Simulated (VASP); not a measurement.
# MnF2 with LDA + U: from relaxation to properties, part 9 of 14

Aim: relax MnF2 with LDA + U, compute its properties on that cell and hold them against experiment. The start is a cell from a database of measured crystal structures.

VASP 6.6.1, plane waves and PAW; the level of theory is named at each step.

Still holding for the runs below: The magnetic order is the lowest of the few collinear ones that converged above; longer or canted patterns were not tried.

So far, gap on the k-mesh (eV): step 2 (magnetic order: ferromagnetic) 2.42; step 6 (magnetic order: antiferromagnetic, q = (1/2, 1/2, 0)) 3.13; step 8 (relaxing cell and atoms (LDA + U)) 3.46; step 9 (second relaxation) 3.46; step 10 (density, ELF and potential (LDA + U)) 3.46. The relaxed cell has a = 4.802, c = 3.256 Å (conventional setting).

## Step 11: Band structure (LDA + U)

Level of this step: LDA, DFT+U (Mn d 5 eV), spin-polarised from an antiferromagnetic start; plane waves and PAW (Mn_pv, F) (VASP).

The mesh alone shows little of the dispersion and can miss band extrema, so KPOINTS_OPT adds a path through the symmetry points after the self-consistent cycle.

The input, INCAR:

```
SYSTEM = MnF2
PREC = Accurate
ENCUT = 520
EDIFF = 1E-06
NELM = 100
ISMEAR = 0
SIGMA = 0.05
LREAL = .FALSE.
ALGO = Normal
GGA = CA
NBANDS = 46
ISPIN = 2
MAGMOM = 4.654 -4.654 -0.019 0.019 -0.019 0.019
LDAU = .TRUE.
LDAUTYPE = 2
LDAUL = 2 -1
LDAUU = 5 0
LDAUJ = 0 0
LDAUPRINT = 1
LASPH = .TRUE.
LMAXMIX = 4
LORBIT = 11
LWAVE = .FALSE.
LCHARG = .FALSE.
KPAR = 8
```

The input, POSCAR:

```
MnF2
1.0
    4.8023731950      0.0000000000      0.0000000000
    0.0000000000      4.8023731950      0.0000000000
    0.0000000000      0.0000000000      3.2560256651
Mn F
2 4
Direct
    0.0000000000      0.0000000000      0.0000000000
    0.5000000000      0.5000000000      0.5000000000
    0.3044539240      0.3044539240      0.0000000000
    0.1955460760      0.8044539240      0.5000000000
    0.6955460760      0.6955460760      0.0000000000
    0.8044539240      0.1955460760      0.5000000000
```

The input, KPOINTS:

```
Automatic mesh
0
Gamma
5 5 7
0 0 0
```

The input, KPOINTS_OPT:

```
Line mode
16
Line-mode
Reciprocal
  0.00000000   0.00000000   0.00000000 GAMMA
  0.00000000   0.50000000   0.00000000 X

  0.00000000   0.50000000   0.00000000 X
  0.50000000   0.50000000   0.00000000 M

  0.50000000   0.50000000   0.00000000 M
  0.00000000   0.00000000   0.00000000 GAMMA

  0.00000000   0.00000000   0.00000000 GAMMA
  0.00000000   0.00000000   0.50000000 Z

  0.00000000   0.00000000   0.50000000 Z
  0.00000000   0.50000000   0.50000000 R

  0.00000000   0.50000000   0.50000000 R
  0.50000000   0.50000000   0.50000000 A

  0.50000000   0.50000000   0.50000000 A
  0.00000000   0.00000000   0.50000000 Z

  0.00000000   0.50000000   0.00000000 X
  0.00000000   0.50000000   0.50000000 R

  0.50000000   0.50000000   0.00000000 M
  0.50000000   0.50000000   0.50000000 A
```

The projector-augmented-wave data sets are Mn_pv and F (LDA family, release 64).

The run is started by

```sh
> mpirun -np 8 vasp_std
```

Output:

```text
[... set-up lines as in an earlier step ...]
 entering main loop
       N       E                     dE             d eps       ncg     rms          rms(c)
DAV:   1     0.666479629744E+03    0.66648E+03   -0.28974E+04  4488   0.134E+03
DAV:   2     0.198157634367E+02   -0.64666E+03   -0.60192E+03  4440   0.417E+02
DAV:   3    -0.386174970714E+02   -0.58433E+02   -0.57503E+02  4914   0.138E+02
DAV:   4    -0.395508866831E+02   -0.93339E+00   -0.93201E+00  4818   0.185E+01
DAV:   5    -0.395609586521E+02   -0.10072E-01   -0.10072E-01  4814   0.191E+00    0.224E+01
DAV:   6    -0.386118492107E+02    0.94911E+00   -0.10191E+01  5040   0.274E+01    0.180E+01
DAV:   7    -0.394595806408E+02   -0.84773E+00   -0.16493E+00  4482   0.121E+01    0.106E+01
DAV:   8    -0.387670365978E+02    0.69254E+00   -0.44589E-01  4904   0.695E+00    0.720E+00
DAV:   9    -0.398008298348E+02   -0.10338E+01   -0.11651E-01  4728   0.415E+00    0.595E-01
DAV:  10    -0.398025546849E+02   -0.17249E-02   -0.35036E-02  4932   0.109E+00    0.288E-01
DAV:  11    -0.398034619413E+02   -0.90726E-03   -0.10546E-03  4710   0.243E-01    0.149E-01
DAV:  12    -0.398034296648E+02    0.32276E-04   -0.35797E-04  4708   0.180E-01    0.952E-02
DAV:  13    -0.398034656897E+02   -0.36025E-04   -0.99128E-05  4710   0.700E-02    0.358E-02
DAV:  14    -0.398034601776E+02    0.55122E-05   -0.11274E-05  4844   0.278E-02    0.321E-02
DAV:  15    -0.398034592941E+02    0.88343E-06   -0.35833E-06  4544   0.141E-02
   1 F= -.39803459E+02 E0= -.39803459E+02  d E =-.984420E-33  mag=     0.0000
 Start KPOINTS_OPT (optional k-point list driver)
k-point batch [1-24\144]
       N       E                     dE             ncg
DAV:   1    -0.145844604024E+04   -0.16275E+05     4438
DAV:   2    -0.166750607632E+05   -0.15217E+05     4440
DAV:   3    -0.180576399121E+05   -0.13826E+04     5012
DAV:   4    -0.180805533765E+05   -0.22913E+02     4958
DAV:   5    -0.180808146277E+05   -0.26125E+00     4950
DAV:   6    -0.180808219084E+05   -0.72807E-02     4978
DAV:   7    -0.180808222073E+05   -0.29892E-03     5242
DAV:   8    -0.180808222208E+05   -0.13543E-04     4136
DAV:   9    -0.180808222214E+05   -0.58841E-06     2912
[...]
k-point batch [121-144\144]
       N       E                     dE             ncg
DAV:   1    -0.147025871164E+04   -0.43571E+05     4464
DAV:   2    -0.167230346367E+05   -0.15253E+05     4514
DAV:   3    -0.181137417910E+05   -0.13907E+04     4952
DAV:   4    -0.181374643899E+05   -0.23723E+02     4892
DAV:   5    -0.181377228122E+05   -0.25842E+00     5014
DAV:   6    -0.181377295585E+05   -0.67464E-02     4950
DAV:   7    -0.181377298217E+05   -0.26319E-03     5156
DAV:   8    -0.181377298333E+05   -0.11529E-04     4030
DAV:   9    -0.181377298338E+05   -0.50158E-06     2784
```

Run time: 56 s. Hardware: 8 MPI ranks of Intel Xeon 6975P-C (Granite Rapids), shared host; peak memory 2.8 GiB; 7.3 min of CPU time.

Parts of OUTCAR (step 11):

```text
   k-points           NKPTS =     24   k-points in BZ     NKDIM =     24   number of bands    NBANDS=     46

   NELECT =      54.0000    total number of electrons

atom =   1  type =  1  l = 2

 onsite density matrix

spin component  1

  0.9741  0.0000 -0.0217  0.0000 -0.0000
  0.0000  0.9674  0.0000 -0.0190  0.0000
 -0.0217  0.0000  0.9611  0.0000  0.0000
  0.0000 -0.0190  0.0000  0.9674  0.0000
 -0.0000  0.0000  0.0000  0.0000  0.9485

spin component  2

  0.0503  0.0000 -0.0277  0.0000  0.0000
  0.0000  0.0410  0.0000 -0.0231  0.0000
 -0.0277  0.0000  0.0351  0.0000 -0.0000
  0.0000 -0.0231  0.0000  0.0410  0.0000
  0.0000  0.0000 -0.0000  0.0000  0.0155

 occupancies and eigenvectors

  o =  0.0140  v =  0.0000  0.0000  0.0000  0.0000  0.0000 -0.6066  0.0000 -0.7950  0.0000 -0.0000      0.0000  0.0000  0.0000  0.0000  0.0000  0.0000  0.0000  0.0000  0.0000  0.0000
  o =  0.0155  v =  0.0000  0.0000  0.0000  0.0000  0.0000 -0.0000 -0.0000 -0.0000  0.0000  1.0000      0.0000  0.0000  0.0000  0.0000  0.0000  0.0000  0.0000  0.0000  0.0000  0.0000
  o =  0.0179  v =  0.0000  0.0000  0.0000  0.0000  0.0000  0.0000 -0.7071  0.0000 -0.7071 -0.0000      0.0000  0.0000  0.0000  0.0000  0.0000  0.0000  0.0000  0.0000  0.0000  0.0000
  o =  0.0641  v =  0.0000  0.0000  0.0000  0.0000  0.0000  0.0000  0.7071  0.0000 -0.7071  0.0000      0.0000  0.0000  0.0000  0.0000  0.0000  0.0000  0.0000  0.0000  0.0000  0.0000
  o =  0.0714  v =  0.0000  0.0000  0.0000  0.0000  0.0000 -0.7950  0.0000  0.6066  0.0000 -0.0000      0.0000  0.0000  0.0000  0.0000  0.0000  0.0000  0.0000  0.0000  0.0000  0.0000
  o =  0.9449  v = -0.5980  0.0000 -0.8015  0.0000  0.0000  0.0000  0.0000  0.0000  0.0000  0.0000      0.0000  0.0000  0.0000  0.0000  0.0000  0.0000  0.0000  0.0000  0.0000  0.0000
  o =  0.9484  v =  0.0000  0.7071  0.0000  0.7071 -0.0000  0.0000  0.0000  0.0000  0.0000  0.0000      0.0000  0.0000  0.0000  0.0000  0.0000  0.0000  0.0000  0.0000  0.0000  0.0000
  o =  0.9485  v = -0.0000 -0.0000 -0.0000  0.0000 -1.0000  0.0000  0.0000  0.0000  0.0000  0.0000      0.0000  0.0000  0.0000  0.0000  0.0000  0.0000  0.0000  0.0000  0.0000  0.0000
  o =  0.9864  v =  0.0000  0.7071  0.0000 -0.7071 -0.0000  0.0000  0.0000  0.0000  0.0000  0.0000      0.0000  0.0000  0.0000  0.0000  0.0000  0.0000  0.0000  0.0000  0.0000  0.0000
  o =  0.9903  v = -0.8015  0.0000  0.5980  0.0000  0.0000  0.0000  0.0000  0.0000  0.0000  0.0000      0.0000  0.0000  0.0000  0.0000  0.0000  0.0000  0.0000  0.0000  0.0000  0.0000

atom =   2  type =  1  l = 2

 onsite density matrix

spin component  1

  0.0503  0.0000  0.0277  0.0000  0.0000
  0.0000  0.0410  0.0000  0.0231  0.0000
  0.0277  0.0000  0.0351  0.0000  0.0000
  0.0000  0.0231  0.0000  0.0410  0.0000
  0.0000  0.0000  0.0000  0.0000  0.0155

spin component  2

  0.9741  0.0000  0.0217  0.0000 -0.0000
  0.0000  0.9674  0.0000  0.0190  0.0000
  0.0217  0.0000  0.9611  0.0000  0.0000
  0.0000  0.0190  0.0000  0.9674  0.0000
 -0.0000  0.0000  0.0000  0.0000  0.9485

 occupancies and eigenvectors

  o =  0.0140  v = -0.6066  0.0000  0.7950  0.0000 -0.0000  0.0000  0.0000  0.0000  0.0000  0.0000      0.0000  0.0000  0.0000  0.0000  0.0000  0.0000  0.0000  0.0000  0.0000  0.0000
  o =  0.0155  v = -0.0000 -0.0000  0.0000  0.0000  1.0000  0.0000  0.0000  0.0000  0.0000  0.0000      0.0000  0.0000  0.0000  0.0000  0.0000  0.0000  0.0000  0.0000  0.0000  0.0000
  o =  0.0179  v =  0.0000  0.7071  0.0000 -0.7071  0.0000  0.0000  0.0000  0.0000  0.0000  0.0000      0.0000  0.0000  0.0000  0.0000  0.0000  0.0000  0.0000  0.0000  0.0000  0.0000
  o =  0.0641  v =  0.0000 -0.7071  0.0000 -0.7071 -0.0000  0.0000  0.0000  0.0000  0.0000  0.0000      0.0000  0.0000  0.0000  0.0000  0.0000  0.0000  0.0000  0.0000  0.0000  0.0000
  o =  0.0714  v = -0.7950  0.0000 -0.6066  0.0000 -0.0000  0.0000  0.0000  0.0000  0.0000  0.0000      0.0000  0.0000  0.0000  0.0000  0.0000  0.0000  0.0000  0.0000  0.0000  0.0000
  o =  0.9449  v =  0.0000  0.0000  0.0000  0.0000  0.0000 -0.5980  0.0000  0.8015  0.0000 -0.0000      0.0000  0.0000  0.0000  0.0000  0.0000  0.0000  0.0000  0.0000  0.0000  0.0000
  o =  0.9484  v =  0.0000  0.0000  0.0000  0.0000  0.0000  0.0000  0.7071  0.0000 -0.7071 -0.0000      0.0000  0.0000  0.0000  0.0000  0.0000  0.0000  0.0000  0.0000  0.0000  0.0000
  o =  0.9485  v =  0.0000  0.0000  0.0000  0.0000  0.0000  0.0000  0.0000  0.0000  0.0000  1.0000      0.0000  0.0000  0.0000  0.0000  0.0000  0.0000  0.0000  0.0000  0.0000  0.0000
  o =  0.9864  v =  0.0000  0.0000  0.0000  0.0000  0.0000  0.0000 -0.7071  0.0000 -0.7071  0.0000      0.0000  0.0000  0.0000  0.0000  0.0000  0.0000  0.0000  0.0000  0.0000  0.0000
  o =  0.9903  v =  0.0000  0.0000  0.0000  0.0000  0.0000 -0.8015  0.0000 -0.5980  0.0000  0.0000      0.0000  0.0000  0.0000  0.0000  0.0000  0.0000  0.0000  0.0000  0.0000  0.0000

 E-fermi :   1.8643

 spin component 1
 k-point     1 :       0.0000    0.0000    0.0000
  band No.  band energies     occupation
    ...
     23      -0.5982      1.00000
     24      -0.3970      1.00000
     25      -0.0863      1.00000
     26       0.9770      1.00000
     27       1.4071      1.00000
     28       4.9087      0.00000
     29       7.0338      0.00000
     30       7.7453      0.00000
     31       7.8035      0.00000
     32       8.6572      0.00000
    ...

 k-point     2 :       0.2000    0.0000    0.0000
  band No.  band energies     occupation
    ...
     23      -0.5617      1.00000
     24      -0.3708      1.00000
     25      -0.0495      1.00000
     26       1.1060      1.00000
     27       1.4226      1.00000
     28       5.3813      0.00000
     29       7.0616      0.00000
     30       7.7355      0.00000
     31       7.7877      0.00000
     32       8.5888      0.00000
    ...

  Total        0.0052585      0.0052585     -0.0206525     -0.0000000      0.0000000      0.0000000
  in kB        0.1121951      0.1121951     -0.4406390     -0.0000000      0.0000000      0.0000000
  external PRESSURE =      -0.0720829 kB  Pullay stress =       0.0000000 kB

 POSITION                                       TOTAL-FORCE (eV/Angst)
 -----------------------------------------------------------------------------------
      0.00000      0.00000      0.00000         0.000000      0.000000     -0.000000
      2.40119      2.40119      1.62801         0.000000      0.000000     -0.000000
      1.46210      1.46210      0.00000        -0.002542     -0.002542      0.000000
      0.93909      3.86329      1.62801         0.002542     -0.002542     -0.000000
      3.34027      3.34027      0.00000         0.002542      0.002542     -0.000000
      3.86329      0.93909      1.62801        -0.002542      0.002542     -0.000000
 -----------------------------------------------------------------------------------
    total drift:                                0.000000      0.000000      0.000000

  FREE ENERGIE OF THE ION-ELECTRON SYSTEM (eV)
  ---------------------------------------------------
  free  energy   TOTEN  =       -39.8034592941 eV

  energy  without entropy=      -39.8034592941  energy(sigma->0) =      -39.80345929

 magnetization (x)
# of ion       s       p       d       tot
------------------------------------------
    1        0.015   0.014   4.625   4.654
    2       -0.015  -0.014  -4.625  -4.654
    3       -0.002  -0.017   0.000  -0.019
    4        0.002   0.017   0.000   0.019
    5       -0.002  -0.017   0.000  -0.019
    6        0.002   0.017   0.000   0.019
--------------------------------------------------
tot         -0.000   0.000   0.000   0.000

[... 9 parts as in an earlier step ...]

[... 10 further parts left out ...]
```

This step gave:

| Item | Value |
| --- | --- |
| SCF cycles | 15 |
| bands | 46 |
| Fermi energy | 1.864 eV |
| pressure | -0.007208 GPa |
| least gap on mesh and path | 3.456 eV |
| least direct gap on mesh and path | 3.501 eV |
| valence top at k | 0, 0.5, 0 |

Spin up. Electronic bands along the path, in eV, zero at the valence-band top; v1 is the highest filled band, c1 the lowest empty one:

| point | v4 | v3 | v2 | v1 | c1 | c2 | c3 | c4 |
| --- | --- | --- | --- | --- | --- | --- | --- | --- |
| Γ | -1.85 | -1.54 | -0.48 | -0.05 | 3.46 | 5.58 | 6.29 | 6.35 |
| 0.47 of the way | -1.82 | -1.49 | -0.31 | -0.03 | 4.08 | 5.62 | 6.28 | 6.33 |
| X | -1.78 | -1.46 | -0.13 | 0.00 | 5.44 | 5.69 | 6.15 | 6.26 |
| 0.47 of the way | -1.80 | -1.35 | -0.40 | -0.02 | 5.50 | 5.86 | 6.29 | 6.32 |
| M | -1.83 | -1.27 | -0.78 | -0.05 | 5.57 | 6.04 | 6.32 | 6.34 |
| 0.47 of the way | -1.78 | -1.40 | -0.26 | -0.05 | 4.96 | 5.62 | 6.29 | 6.35 |
| Γ | -1.85 | -1.54 | -0.48 | -0.05 | 3.46 | 5.58 | 6.29 | 6.35 |
| 0.53 of the way | -1.63 | -1.45 | -0.53 | -0.50 | 5.09 | 6.05 | 6.11 | 6.12 |
| Z | -1.65 | -1.24 | -0.73 | -0.47 | 5.96 | 5.98 | 6.05 | 6.95 |
| 0.47 of the way | -1.71 | -1.32 | -0.78 | -0.28 | 5.96 | 5.97 | 6.18 | 6.90 |
| R | -1.80 | -1.44 | -0.84 | -0.06 | 5.95 | 5.96 | 6.32 | 6.85 |
| 0.53 of the way | -1.78 | -1.46 | -0.79 | -0.13 | 5.97 | 5.98 | 6.33 | 6.80 |
| A | -1.77 | -1.49 | -0.75 | -0.19 | 5.97 | 6.01 | 6.34 | 6.77 |
| 0.47 of the way | -1.78 | -1.40 | -0.74 | -0.05 | 5.96 | 5.98 | 6.32 | 6.81 |
| Z | -1.65 | -1.24 | -0.73 | -0.47 | 5.96 | 5.98 | 6.05 | 6.95 |
| jump to X | -1.78 | -1.46 | -0.13 | 0.00 | 5.44 | 5.69 | 6.15 | 6.26 |
| 0.47 of the way | -1.62 | -1.58 | -0.51 | -0.12 | 5.93 | 6.13 | 6.13 | 6.20 |
| R | -1.80 | -1.44 | -0.84 | -0.06 | 5.95 | 5.96 | 6.32 | 6.85 |
| jump to M | -1.83 | -1.27 | -0.78 | -0.05 | 5.57 | 6.04 | 6.32 | 6.34 |
| 0.47 of the way | -1.69 | -1.47 | -0.51 | -0.40 | 5.99 | 6.16 | 6.18 | 6.55 |
| A | -1.77 | -1.49 | -0.75 | -0.19 | 5.97 | 6.01 | 6.34 | 6.77 |

Of the projections kept (Mn, F), the largest for each band there; the rest of the weight can lie on other orbitals:

| point | v4 | v3 | v2 | v1 | c1 | c2 | c3 | c4 |
| --- | --- | --- | --- | --- | --- | --- | --- | --- |
| Γ | Mn 0.90 | Mn 0.85 | Mn 0.76 | Mn 0.66 | Mn 0.62 | Mn 0.97 | Mn 0.92 | Mn 0.98 |
| X | Mn 0.87 | Mn 0.79 | Mn 0.67 | Mn 0.65 | Mn 0.91 | F 0.53 | Mn 0.70 | Mn 0.95 |
| M | Mn 0.90 | Mn 0.68 | Mn 0.82 | Mn 0.67 | Mn 0.92 | Mn 0.93 | Mn 0.95 | Mn 0.98 |
| Γ | Mn 0.90 | Mn 0.85 | Mn 0.76 | Mn 0.66 | Mn 0.62 | Mn 0.97 | Mn 0.92 | Mn 0.98 |
| Z | Mn 0.76 | Mn 0.70 | Mn 0.74 | Mn 0.78 | Mn 0.91 | Mn 0.95 | Mn 0.93 | Mn 0.95 |
| R | Mn 0.81 | Mn 0.77 | Mn 0.77 | Mn 0.68 | Mn 0.97 | Mn 0.93 | Mn 0.97 | Mn 0.93 |

Spin down. The electronic bands at the labelled points (eV, zero at the valence-band top; v1 is the highest filled band, c1 the lowest empty one):

| point | v4 | v3 | v2 | v1 | c1 | c2 | c3 | c4 |
| --- | --- | --- | --- | --- | --- | --- | --- | --- |
| Γ | -1.85 | -1.54 | -0.48 | -0.05 | 3.46 | 5.58 | 6.29 | 6.35 |
| 0.47 of the way | -1.82 | -1.49 | -0.31 | -0.03 | 4.08 | 5.62 | 6.28 | 6.33 |
| X | -1.78 | -1.46 | -0.13 | 0.00 | 5.44 | 5.69 | 6.15 | 6.26 |
| 0.47 of the way | -1.80 | -1.35 | -0.40 | -0.02 | 5.50 | 5.86 | 6.29 | 6.32 |
| M | -1.83 | -1.27 | -0.78 | -0.05 | 5.57 | 6.04 | 6.32 | 6.34 |
| 0.47 of the way | -1.84 | -1.38 | -0.55 | 0.00 | 4.79 | 5.74 | 6.28 | 6.31 |
| Γ | -1.85 | -1.54 | -0.48 | -0.05 | 3.46 | 5.58 | 6.29 | 6.35 |
| 0.53 of the way | -1.63 | -1.45 | -0.53 | -0.50 | 5.09 | 6.05 | 6.11 | 6.12 |
| Z | -1.65 | -1.24 | -0.73 | -0.47 | 5.96 | 5.98 | 6.05 | 6.95 |
| 0.47 of the way | -1.71 | -1.32 | -0.78 | -0.28 | 5.96 | 5.97 | 6.18 | 6.90 |
| R | -1.80 | -1.44 | -0.84 | -0.06 | 5.95 | 5.96 | 6.32 | 6.85 |
| 0.53 of the way | -1.78 | -1.46 | -0.79 | -0.13 | 5.97 | 5.98 | 6.33 | 6.80 |
| A | -1.77 | -1.49 | -0.75 | -0.19 | 5.97 | 6.01 | 6.34 | 6.77 |
| 0.47 of the way | -1.72 | -1.40 | -0.85 | -0.31 | 5.95 | 5.99 | 6.24 | 6.87 |
| Z | -1.65 | -1.24 | -0.73 | -0.47 | 5.96 | 5.98 | 6.05 | 6.95 |
| jump to X | -1.78 | -1.46 | -0.13 | 0.00 | 5.44 | 5.69 | 6.15 | 6.26 |
| 0.47 of the way | -1.62 | -1.58 | -0.51 | -0.12 | 5.93 | 6.13 | 6.13 | 6.20 |
| R | -1.80 | -1.44 | -0.84 | -0.06 | 5.95 | 5.96 | 6.32 | 6.85 |
| jump to M | -1.83 | -1.27 | -0.78 | -0.05 | 5.57 | 6.04 | 6.32 | 6.34 |
| 0.47 of the way | -1.69 | -1.47 | -0.51 | -0.40 | 5.99 | 6.16 | 6.18 | 6.55 |
| A | -1.77 | -1.49 | -0.75 | -0.19 | 5.97 | 6.01 | 6.34 | 6.77 |

Of the projections kept (Mn, F), the largest for each band there; the rest of the weight can lie on other orbitals:

| point | v4 | v3 | v2 | v1 | c1 | c2 | c3 | c4 |
| --- | --- | --- | --- | --- | --- | --- | --- | --- |
| Γ | Mn 0.90 | Mn 0.85 | Mn 0.76 | Mn 0.66 | Mn 0.62 | Mn 0.97 | Mn 0.92 | Mn 0.98 |
| X | Mn 0.87 | Mn 0.79 | Mn 0.67 | Mn 0.65 | Mn 0.91 | F 0.53 | Mn 0.70 | Mn 0.95 |
| M | Mn 0.90 | Mn 0.68 | Mn 0.82 | Mn 0.67 | Mn 0.92 | Mn 0.93 | Mn 0.95 | Mn 0.98 |
| Γ | Mn 0.90 | Mn 0.85 | Mn 0.76 | Mn 0.66 | Mn 0.62 | Mn 0.97 | Mn 0.92 | Mn 0.98 |
| Z | Mn 0.76 | Mn 0.70 | Mn 0.74 | Mn 0.78 | Mn 0.91 | Mn 0.95 | Mn 0.93 | Mn 0.95 |
| R | Mn 0.81 | Mn 0.77 | Mn 0.77 | Mn 0.68 | Mn 0.97 | Mn 0.93 | Mn 0.97 | Mn 0.93 |

The path finds the gap of the mesh within 0.02 eV, so the mesh comes close to both band edges.

(Part 9 of 14 ends here.)

[Lines on the potential files, build, host, timing and source positions are cut from VASP's logs without a mark.]

[Logs are printed without paths, hosts, clocks, repeated set-up lines and the standing remarks that a program may print on its own settings, such as how far it seeks lower states.]

[Hosts, paths, dates, database ids (printed as entryN), source tags and the programs' standing remarks are cut or masked in the printed files.]

[A measured line is paired with the nearest computed mode of its activity, which favours agreement.]

[In band tables of VASP the shares of atoms and orbitals are scaled to a sum of 1 inside the atoms' spheres.]
